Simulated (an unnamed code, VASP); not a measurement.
# ZrSi: VASP beside the unnamed code

Aim: how closely do two programs agree when they are given the same cell, functional and k mesh? The cell is generated by rule, not measured, and may not be a known phase. The cell is taken from a series of runs on this material, whose earlier steps may have relaxed or scaled it; both programs get it as it stands.

Program: the unnamed code. Level of theory: plane waves, with VASP 6.6.1 beside it; relaxation of cell and atoms at PBEsol. Results are calculated unless marked as measured.

The structure was built from a prototype and need not be the compound's stable phase.

### 1. Set-up

The structure is cubic, space group Fm-3m (No. 225). Conventional cell: a = 5.341 Å, b = 5.341 Å, c = 5.341 Å, α = 90.00°, β = 90.00°, γ = 90.00°. Nearest to Zr lie 6 Si at 2.67 Å. Nearest to Si lie 6 Zr at 2.67 Å. Farther neighbours are not listed.

Coordinates:

```cif
data_structure
_symmetry_space_group_name_H-M 'P 1'
_symmetry_Int_Tables_number 1
_cell_length_a 3.7768
_cell_length_b 3.7768
_cell_length_c 3.7768
_cell_angle_alpha 60.000
_cell_angle_beta 60.000
_cell_angle_gamma 60.000
_cell_volume 38.09
loop_
_atom_site_label
_atom_site_type_symbol
_atom_site_fract_x
_atom_site_fract_y
_atom_site_fract_z
_atom_site_occupancy
Zr1 Zr 0.00000 0.00000 0.00000 1
Si2 Si 0.50000 0.50000 0.50000 1
```

### 2. VASP: relaxation of cell and atoms, PBEsol

The relaxed volume is the usual yardstick between codes: its relative difference is about their pressure difference at one cell divided by the bulk modulus.

Lines of VASP's logs that name or quote its potential files are left out.

File INCAR:

```
SYSTEM = ZrSi
PREC = Accurate
ENCUT = 500
EDIFF = 1E-07
NELM = 120
ISMEAR = 1
SIGMA = 0.15
LREAL = .FALSE.
ALGO = Normal
GGA = PS
NBANDS = 14
LASPH = .TRUE.
LORBIT = 11
LWAVE = .FALSE.
LCHARG = .FALSE.
ISIF = 3
IBRION = 2
NSW = 80
EDIFFG = -0.005
GGA_COMPAT = .FALSE.
NELMIN = 4
KPAR = 2
```

File POSCAR:

```
ZrSi
1.0
    0.0000000000      2.6705680000      2.6705680000
    2.6705680000      0.0000000000      2.6705680000
    2.6705680000      2.6705680000      0.0000000000
Zr Si
1 1
Direct
    0.0000000000      0.0000000000      0.0000000000
    0.5000000000      0.5000000000      0.5000000000
```

File KPOINTS:

```
Automatic mesh
0
Gamma
12 12 12
0 0 0
```

The projector-augmented-wave data sets are Zr_sv and Si (PBE family, release 64).

On the command line:

```bash
$ mpirun -np 2 vasp_std
```

Numbers of over 12 decimals in the logs are rounded to 6 here.

The log of the run:

```text
[banner, memory and clock lines left out]
running    2 mpi-ranks, on    1 nodes
 distrk:  each k-point on    1 cores,    2 groups
 distr:  one band on    1 cores,    1 groups

 POSCAR found type information on POSCAR ZrSi
 POSCAR found :  2 types and       2 ions
|                                                                             |
|               ----> ADVICE to this user running VASP <----                  |
|                                                                             |
|     You enforced a specific xc type in the INCAR file but a different       |
|     [... a line on the potential file left out ...]
|     I HOPE YOU KNOW WHAT YOU ARE DOING!                                     |
|                                                                             |

 LDA part: xc-table for (Slater+PW92), standard interpolation
 POSCAR, INCAR and KPOINTS ok, starting setup
 FFT: planning ... GRIDC
 FFT: planning ... GRID_SOFT
 FFT: planning ... GRID
 WAVECAR not read
 entering main loop
       N       E                     dE             d eps       ncg     rms          rms(c)
DAV:   1     0.933389253124E+02    0.93339E+02   -0.79368E+03  2016   0.106E+03
DAV:   2    -0.131641517411E+02   -0.10650E+03   -0.10119E+03  2508   0.269E+02
DAV:   3    -0.173336259393E+02   -0.41695E+01   -0.41117E+01  3366   0.437E+01
DAV:   4    -0.174158935961E+02   -0.82268E-01   -0.82238E-01  2362   0.579E+00
DAV:   5    -0.174174748439E+02   -0.15812E-02   -0.15812E-02  2974   0.664E-01    0.156E+01
DAV:   6    -0.163532557423E+02    0.10642E+01   -0.19874E+00  2358   0.107E+01    0.587E+00
DAV:   7    -0.163210779113E+02    0.32178E-01   -0.24197E-01  3042   0.330E+00    0.196E+00
DAV:   8    -0.163187088192E+02    0.23691E-02   -0.20171E-02  2306   0.123E+00    0.442E-01
DAV:   9    -0.163183954652E+02    0.31335E-03   -0.21998E-03  2552   0.403E-01    0.134E-01
DAV:  10    -0.163183960209E+02   -0.55578E-06   -0.16177E-04  2326   0.122E-01    0.426E-02
DAV:  11    -0.163184011480E+02   -0.51271E-05   -0.18108E-05  2878   0.407E-02    0.102E-02
DAV:  12    -0.163184004814E+02    0.66662E-06   -0.46305E-07  2282   0.774E-03    0.198E-03
DAV:  13    -0.163184004520E+02    0.29424E-07   -0.91163E-08  1434   0.289E-03
   1 F= -.16318400E+02 E0= -.16318263E+02  d E =-.163184E+02
 curvature:   0.00 expect dE= 0.000E+00 dE for cont linesearch  0.000E+00
 trial: gam= 0.00000 g(F)=  0.415E-61 g(S)=  0.130E-03 ort = 0.000E+00 (trialstep = 0.100E+01)
 search vector abs. value=  0.130E-03
 bond charge predicted
       N       E                     dE             d eps       ncg     rms          rms(c)
DAV:   1    -0.163194419425E+02   -0.10415E-02   -0.29413E-02  2358   0.171E+00    0.350E-01
DAV:   2    -0.163184956814E+02    0.94626E-03   -0.26371E-03  2244   0.549E-01    0.910E-02
DAV:   3    -0.163183700460E+02    0.12564E-03   -0.68118E-04  3078   0.189E-01    0.440E-02
DAV:   4    -0.163183841314E+02   -0.14085E-04   -0.34546E-05  2780   0.390E-02    0.205E-02
DAV:   5    -0.163183942493E+02   -0.10118E-04   -0.31932E-05  3218   0.321E-02    0.136E-02
DAV:   6    -0.163183947491E+02   -0.49977E-06   -0.14827E-06  2914   0.105E-02    0.434E-03
DAV:   7    -0.163183945544E+02    0.19469E-06   -0.25121E-07  2228   0.390E-03    0.195E-03
DAV:   8    -0.163183944310E+02    0.12339E-06   -0.27473E-08  1026   0.200E-03    0.466E-04
DAV:   9    -0.163183944028E+02    0.28229E-07   -0.46253E-09  1014   0.826E-04
   2 F= -.16318394E+02 E0= -.16318256E+02  d E =0.604920E-05
 trial-energy change:    0.000006  1 .order    0.000005   -0.000130    0.000139
 step:   0.4748(harm=  0.4828)  dis= 0.00000  next Energy=   -16.318431 (dE=-0.306E-04)
 bond charge predicted
       N       E                     dE             d eps       ncg     rms          rms(c)
DAV:   1    -0.163187191450E+02   -0.32471E-03   -0.81171E-03  2352   0.898E-01    0.184E-01
DAV:   2    -0.163184543564E+02    0.26479E-03   -0.71714E-04  2244   0.287E-01    0.478E-02
DAV:   3    -0.163184190395E+02    0.35317E-04   -0.19127E-04  3078   0.999E-02    0.234E-02
DAV:   4    -0.163184249106E+02   -0.58711E-05   -0.94407E-06  2742   0.206E-02    0.107E-02
DAV:   5    -0.163184295923E+02   -0.46816E-05   -0.89414E-06  3212   0.170E-02    0.724E-03
DAV:   6    -0.163184307862E+02   -0.11939E-05   -0.42168E-07  2884   0.559E-03    0.230E-03
DAV:   7    -0.163184309456E+02   -0.15941E-06   -0.55340E-08  1142   0.206E-03    0.953E-04
DAV:   8    -0.163184310069E+02   -0.61300E-07   -0.16796E-08  1026   0.138E-03
   3 F= -.16318431E+02 E0= -.16318293E+02  d E =-.305549E-04
 curvature:  -0.24 expect dE=-0.909E-08 dE for cont linesearch -0.909E-08
 trial: gam=-0.01676 g(F)=  0.135E-61 g(S)=  0.377E-07 ort = 0.221E-05 (trialstep = 0.895E+00)
 search vector abs. value=  0.111E-09
 reached required accuracy - stopping structural energy minimisation
```

OUTCAR, selected parts (step 2):

```text
ion  position               nearest neighbor table
   1  0.000  0.000  0.000-   2 2.67   2 2.67   2 2.67   2 2.67   2 2.67   2 2.67
   2  0.500  0.500  0.500-   1 2.67   1 2.67   1 2.67   1 2.67   1 2.67   1 2.67

  LATTYP: Found a face centered cubic cell.
 ALAT       =     5.3411360000

 Subroutine GETGRP returns: Found 48 space group operations
 (whereof 48 operations were pure point group operations)

The static configuration has the point symmetry O_h .

 Found     72 irreducible k-points:

   k-points           NKPTS =     72   k-points in BZ     NKDIM =     72   number of bands    NBANDS=     14

   dimension x,y,z NGX =    28 NGY =   28 NGZ =   28
   dimension x,y,z NGXF=    56 NGYF=   56 NGZF=   56

   ENCUT  =  500.0 eV  36.75 Ry    6.06 a.u.   6.89  6.89  6.89*2*pi/ulx,y,z

   NELECT =      16.0000    total number of electrons

 k-points in reciprocal lattice and weights: Automatic mesh
   0.00000000  0.00000000  0.00000000       0.001
   0.08333333  0.00000000  0.00000000       0.005
   0.16666667  0.00000000  0.00000000       0.005
   0.25000000  0.00000000  0.00000000       0.005
   0.33333333  0.00000000  0.00000000       0.005
   0.41666667  0.00000000  0.00000000       0.005
   0.50000000  0.00000000  0.00000000       0.002
   0.08333333  0.08333333  0.00000000       0.003
   0.16666667  0.08333333  0.00000000       0.014
[...]
-0.33333333  0.50000000  0.16666667       0.007
  -0.25000000  0.50000000  0.25000000       0.003

 average (electrostatic) potential at core
       1 -74.5956       2 -79.6006

 E-fermi :   8.6586

 k-point     1 :       0.0000    0.0000    0.0000
  band No.  band energies     occupation
    ...
      4     -17.9305      2.00000
      5      -0.9995      2.00000
      6       8.6625      0.95589
      7       8.6625      0.95589
      8       8.6625      0.95589
      9       9.3382     -0.00000
     10       9.3382     -0.00000
     11      11.0971     -0.00000
     12      11.0971     -0.00000
     13      11.0971     -0.00000
    ...

 k-point     2 :       0.0833    0.0000    0.0000
  band No.  band energies     occupation
    ...
      4     -17.9325      2.00000
      5      -0.8746      2.00000
      6       8.3242      2.00712
      7       8.5945      1.65538
      8       8.5945      1.65538
      9       9.0556     -0.00117
     10       9.0556     -0.00117
     11      11.0467     -0.00000
     12      11.7171      0.00000
     13      11.7171      0.00000
    ...

 k-point     3 :       0.1667    0.0000    0.0000
  band No.  band energies     occupation
    ...
      4     -17.9381      2.00000
      5      -0.5101      2.00000
      6       7.4808      2.00000
      7       7.9920      2.00000
      8       7.9920      2.00000
      9       9.2552     -0.00000
     10       9.2552     -0.00000
     11      10.9740     -0.00000
     12      12.9102      0.00000
     13      12.9102      0.00000
    ...

  Total        0.0007215      0.0007215      0.0007215     -0.0000000      0.0000000      0.0000000
  in kB        0.0303009      0.0303009      0.0303009     -0.0000000      0.0000000      0.0000000
  external PRESSURE =       0.0303009 kB  Pullay stress =       0.0000000 kB

  energy-cutoff  :      500.00
  volume of cell :       38.15
      direct lattice vectors                 reciprocal lattice vectors
    -0.000000000  2.671862134  2.671862134    -0.187135404  0.187135404  0.187135404
     2.671862134 -0.000000000  2.671862134     0.187135404 -0.187135404  0.187135404
     2.671862134  2.671862134  0.000000000     0.187135404  0.187135404 -0.187135404

 POSITION                                       TOTAL-FORCE (eV/Angst)
 -----------------------------------------------------------------------------------
      0.00000      0.00000      0.00000         0.000000      0.000000     -0.000000
      2.67186      2.67186      2.67186        -0.000000     -0.000000      0.000000
 -----------------------------------------------------------------------------------
    total drift:                               -0.000000      0.000000      0.000000

  FREE ENERGIE OF THE ION-ELECTRON SYSTEM (eV)
  ---------------------------------------------------
  free  energy   TOTEN  =       -16.3184310069 eV

  energy  without entropy=      -16.3180172289  energy(sigma->0) =      -16.31829308

 reached required accuracy - stopping structural energy minimisation

 total charge
# of ion       s       p       d       tot
------------------------------------------
    1        2.157   5.977   1.732   9.866
    2        0.801   0.958   0.000   1.759
--------------------------------------------------
tot          2.958   6.935   1.732  11.625

[... 3 further parts left out ...]
```

CONTCAR:

```
ZrSi
   1.00000000000000
    -0.0000000000000000    2.6718621337891451    2.6718621337891451
     2.6718621337891451   -0.0000000000000000    2.6718621337891451
     2.6718621337891451    2.6718621337891451    0.0000000000000000
  Zr              Si
     1     1
Direct
     0.0000000000000000    0.0000000000000000    0.0000000000000000
     0.5000000000000000    0.5000000000000000    0.5000000000000000
```

The PAW data sets were made with PBE, which is usual practice but a small mismatch for other functionals. The run keeps the 48 symmetry operations of its start, so it cannot find a distortion of lower symmetry.

### 3. The unnamed code: relaxation of cell and atoms, PBEsol

The unnamed code runs on its default PAW (the set named soft_2) files.

The same cell, functional, mesh and smearing now go to the unnamed code, which takes its cutoff from its data sets.

File input.yaml:

```yaml
crystal:
  lattice:
    - [0.0, 2.6705684647, 2.6705684647]
    - [2.6705684647, 0.0, 2.6705684647]
    - [2.6705684647, 2.6705684647, 0.0]
  atoms:
    - { symbol: Zr, position: [0.0, 0.0, 0.0] }
    - { symbol: Si, position: [0.5, 0.5, 0.5] }
kpoints:
  mp_grid: { grid: [12, 12, 12] }
hamiltonian:
  xc: pbesol
scf:
  occupations: { method: methfessel_paxton, width: 0.15 }
output:
  forces: true
  stress: true
  eigenvalues: true
relax:
  adjacent_minimum: "off"
  f_tol: 0.001
  max_steps: 60
  cell: { stress_tol: 0.01 }
```

On the command line:

```bash
$ dft run input.yaml --threads 4 --pin off --max-ram 7168MiB --backend cpu --events-out ev --progress --plain --runs-dir out
```

The log of the run:

```text
Engine: dft, x86_64-unknown-linux-gnu
Pseudopotentials: kind: paw
Pseudopotential: Zr, paw, valence charge 12, recommended cutoff 420 eV (normal), Zr.paw
Pseudopotential: Si, paw, valence charge 4, recommended cutoff 420 eV (normal), Si.paw
Functional definition: PBEsol
  exchange = pbesol_x
  correlation = pbesol_c
Crystal: 2 atoms, lattice volume = 38.093 Å³
Basis set: ecut = 420 eV, 725 PW (Γ), exchange–correlation on 54×54×54 points (8 copies of the dense FFT grid, shifted against one another)
Bands: 12, of which v1, the nominal top of the filled ones, is band 8 counted from 1 (7 counted from 0)
Symmetry: 48 space group operations
Space group: Fm-3m (ITA 225), of the structure as read, at distance tolerance 3.4e-5 Å
k-points: 72 of 1728
Non-local potential: Zr, projectors of the file, l = 0: 3, l = 1: 2, l = 2: 2, l = 3: 2
Non-local potential: Si, projectors of the file, l = 0: 2, l = 1: 2, l = 2: 2
PAW form: soft (Blöchl's): semilocal exchange-correlation on the pseudo side does not see the compensation charge
PAW frozen core: Zr, regenerated for the run's functional, and the local potential with it (the file was generated under x = pbe(κ = 0.804, μ = 0.219515), c = pbe(β = 0.066725))
PAW frozen core: Si, regenerated for the run's functional, and the local potential with it (the file was generated under x = pbe(κ = 0.804, μ = 0.219515), c = pbe(β = 0.066725))
PAW one-centre angular grid: Zr, 590 points (default); XC on 64 Gauss nodes
PAW one-centre angular grid: Si, 110 points (default); XC on 64 Gauss nodes
Initial density: superposition of atomic densities (neutral atoms: chi_scale 0, normalization atom), corrected by the library's trained network
Initial wavefunctions: pseudopotential atomic-orbital guess
Functional: x = pbesol(κ = 0.804, μ = 0.123457), c = pbesol(β = 0.046)
SCF iter   1: F=—  HF=-4751.622322 eV  |F-HF|=—  |Δ(HF+E_count)|=         —  Δρ=3.71e-3  dr2=2.47e-3  ethr=1.77e-3  ⟨swp⟩=5.0  Hψ=4755  notcnv=0
preconditioner: auto → Kerker (q_TF=auto, 2.361 Å⁻¹)  [metal: Δε(μ)=0.030 eV  Ē_g=6.434 eV  σ=0.150 eV  W_gap=0.17  n_scr=14 (ndim 8)  ℏωp=17.0 eV  f_vac=0.000  D(μ)=0.59/eV (n_scr^D=0)]
SCF iter   2: F=—  HF=-4751.621992 eV  |F-HF|=—  |Δ(HF+E_count)|=   3.30e-4  S|Δr|=    0.00e0  Δρ=2.06e-3  dr2=6.18e-4  ethr=1.54e-5  ⟨swp⟩=1.7  Hψ=1576  notcnv=0
SCF iter   3: F=—  HF=-4751.621967 eV  |F-HF|=—  |Δ(HF+E_count)|=   2.48e-5  S|Δr|=    0.00e0  Δρ=2.73e-4  dr2=1.52e-5  ethr=3.87e-6  ⟨swp⟩=1.1  Hψ=871  notcnv=0
SCF iter   4: F=—  HF=-4751.621969 eV  |F-HF|=—  |Δ(HF+E_count)|=   1.33e-6  S|Δr|=    0.00e0  Δρ=4.58e-5  dr2=6.75e-7  ethr=9.48e-8  ⟨swp⟩=1.9  Hψ=1192  notcnv=0
SCF iter   5: F=-4751.621969 eV  HF=-4751.621969 eV  |F-HF|=2.53e-9  |Δ(HF+E_count)|=   1.01e-7  S|Δr|=    0.00e0  Δρ=6.53e-6  dr2=1.62e-8  ethr=6.25e-10  ⟨swp⟩=4.6  Hψ=3409  notcnv=0
SCF 1 converged in 5 iterations: F = -4751.621969 eV  dr2 = 1.62e-8
  greatest PAW one-centre occupation: 0.996 electrons in one spin orbital (limit 2), on the Zr atom at site 0 (counted from 0), in its partial waves of l = 0
relax step   1: F+E_penalty+E_count = -4751.62196864 eV  Δ(F+E_penalty+E_count) = +0.000e0 eV  max|allowed force component| = 4.684e-31 eV/Å  Δτ_max = 0.0000 Å  P = -0.006 GPa  Ω = 38.093 Å³  (5 SCF iters, dr2 threshold 1.00e-7 eV, accepted)
Initial density: handed on by an earlier stage of this run
Initial wavefunctions: pseudopotential atomic-orbital guess (no wavefunctions were taken with the density)
iter 1 solved again at ethr=7.30e-9 eV; its pass at ethr=3.10e-3 eV (dr2=1.17e-6 eV) is discarded
SCF iter   1: F=—  HF=-4751.621967 eV  |F-HF|=—  |Δ(HF+E_count)|=         —  Δρ=6.51e-6  dr2=1.61e-8  ethr=7.30e-9  ⟨swp⟩=3.3  Hψ=7504  notcnv=0
preconditioner: auto → Kerker (q_TF=auto, 2.361 Å⁻¹)  [metal: Δε(μ)=0.014 eV  Ē_g=6.423 eV  σ=0.150 eV  W_gap=0.08  n_scr=14 (ndim 8)  ℏωp=17.0 eV  f_vac=0.000  D(μ)=0.59/eV (n_scr^D=0)]
SCF iter   2: F=—  HF=-4751.621969 eV  |F-HF|=—  |Δ(HF+E_count)|=   1.58e-6  S|Δr|=    0.00e0  Δρ=4.29e-6  dr2=7.16e-9  ethr=1.01e-10  ⟨swp⟩=1.7  Hψ=979  notcnv=0
SCF iter   3: F=—  HF=-4751.621969 eV  |F-HF|=—  |Δ(HF+E_count)|=  3.27e-10  S|Δr|=    0.00e0  Δρ=5.85e-7  dr2=1.42e-10  ethr=4.47e-11  ⟨swp⟩=2.2  Hψ=1146  notcnv=0
SCF iter   4: F=—  HF=-4751.621969 eV  |F-HF|=—  |Δ(HF+E_count)|=  9.09e-13  S|Δr|=    0.00e0  Δρ=8.29e-8  dr2=1.40e-12  ethr=8.87e-13 (applied; sched 1.00e-12)  ⟨swp⟩=2.6  Hψ=1160  notcnv=0
SCF iter   5: F=-4751.621969 eV  HF=-4751.621969 eV  |F-HF|=3.64e-12  |Δ(HF+E_count)|=    0.00e0  S|Δr|=    0.00e0  Δρ=1.50e-8  dr2=5.30e-14  ethr=1.00e-12  ⟨swp⟩=4.0  Hψ=2900  notcnv=0
SCF 2 converged in 5 iterations: F = -4751.621969 eV  dr2 = 5.30e-14
relax step   2: F+E_penalty+E_count = -4751.62196865 eV  Δ(F+E_penalty+E_count) = -2.133e-9 eV  max|allowed force component| = 4.520e-31 eV/Å  Δτ_max = 0.0000 Å  P = -0.006 GPa  Ω = 38.093 Å³  stress off target by 5.74e-3 GPa  SCF on the basis re-selected at this cell (its energy is not comparable with the rows above)  (5 SCF iters)
basis re-selected at this cell: Δ(F+E_penalty+E_count) = -2.133e-9 eV, ΔP = +0.000 GPa vs the last step (what re-selecting the basis moved, of the pressure what is left beyond the Pulay correction that the steps carried, after the strain that the cell walked since its last selection, with what the two solves' SCF thresholds leave and, on support functions, any second-order correction that the steps lacked; it is no m [...]
SCF converged after 5 iterations
Stability not checked: this state was not tested for a lower state beside it, because cold or Methfessel-Paxton smearing, or corrected tetrahedra, fill the levels in a way that the test cannot read (fill_not_monotonic; see scf.lower_state_search)
Free energy (F): -4751.621969 eV
Harris-Foulkes:  -4751.621969 eV  (|F-HF|=3.64e-12)
Internal energy: -4751.621553 eV  (E = F + TS)
E sigma→0 (E₀):  -4751.621865 eV
Entropy (-TS):   -0.000416 eV (-0.208 meV/atom)
Fermi energy:    11.924830 eV
Step filling:    the computed levels leave a gap of 0.0142 eV = 0.1 smearing widths at the electron count; against every level under it full and every level over it empty, smearing changes F+E_penalty+E_count by -0.310 meV and its σ→0 estimate by -0.206 meV
--- Per-component energies (eV) ---
  E_band       = -94.892142
  E_kinetic    = 374.831568
  E_local      = -723.830803  (includes V_loc(G=0)·N_el)
  E_nonlocal   = 108.218129
  E_hartree    = 234.384526
  E_xc         = -216.534063
  E_vxc        = -238.950206  (∫ρ·V_xc dr)
  E_paw        = -3399.009696  (= ΣΔE_a)
  E_vpaw       = -83.929906  (= ΣTr[D̂ρ^β])
  E_aug_tail   = 0.000028  (compensation charges beyond the density's cutoff)
  E_ewald      = -1129.878522
  E_core_change = 0.197281  (= ΣΔE_core)
  E_smearing   = -0.000416  (= −TS)
  E_closure    = 0.000000  (closes the sum)
  Σ components = -4751.621969   (vs F -4751.621969, Δ=0.00e0)
--- Forces (eV/Å), atoms counted from 1 ---
  atom   1  Zr     0.00000000    -0.00000000     0.00000000
  atom   2  Si     0.00000000    -0.00000000    -0.00000000
  max |Σ_I F_I| component: 1.45e-30 eV/Å
--- Stress (GPa, compression-positive) ---
       -0.005745       0.000000      -0.000000
        0.000000      -0.005745       0.000000
        0.000000      -0.000000      -0.005745
  P = ⅓ Tr σ = -0.0057 GPa (-0.057 kbar)
--- Band table (eV; the first three rows and the last of 72) ---
  k-point 0: bands = [... 4 lower, 2.2575, 11.9282, 11.9282, 11.9282, 12.6055, 12.6055, 14.3637, 14.3637]
  k-point 1: bands = [... 4 lower, 2.3828, 11.5896, 11.8601, 11.8601, 12.3221, 12.3221, 14.3137, 14.9846]
  k-point 2: bands = [... 4 lower, 2.7482, 10.7456, 11.2570, 11.2570, 12.5215, 12.5215, 14.2415, 16.1789]
  k-point 71: bands = [... 4 lower, 4.8191, 9.3238, 9.3238, 9.7079, 14.4565, 14.4565, 14.9176, 15.4249]
--- Relaxed structure (1 steps of the walk, 1 accepted, 1 SCFs on fresh bases) ---
  F+E_penalty+E_count = -4751.62196865 eV   max|allowed force component| = 4.520e-31 eV/Å   (the final SCF, on the basis selected at the relaxed cell)
  cell:  # Å, volume = 38.0926 Å³
    - [0.0, 2.6705684647, 2.6705684647]
    - [2.6705684647, 0.0, 2.6705684647]
    - [2.6705684647, 2.6705684647, 0.0]
  atoms:
    - { symbol: Zr, position: [0.0, 0.0, 0.0] }
    - { symbol: Si, position: [0.5, 0.5, 0.5] }
```

It took 0.97 s on 4 threads of AMD EPYC 9R14 (Zen 4), shared host; peak memory 0.41 GiB.

The column dr2 measures how far the density is from self-consistency, as an energy; F and HF (Harris–Foulkes) agree once it is small.

(Part 1 of 2 ends here.)

[Lines on the potential files, build, host, timing and source positions are cut from VASP's logs without a mark.]

[Logs are printed without paths, hosts, clocks, repeated set-up lines and the standing remarks that a program may print on its own settings, such as how far it seeks lower states.]

[Hosts, paths, dates, database ids (printed as entryN), source tags and the programs' standing remarks are cut or masked in the printed files.]
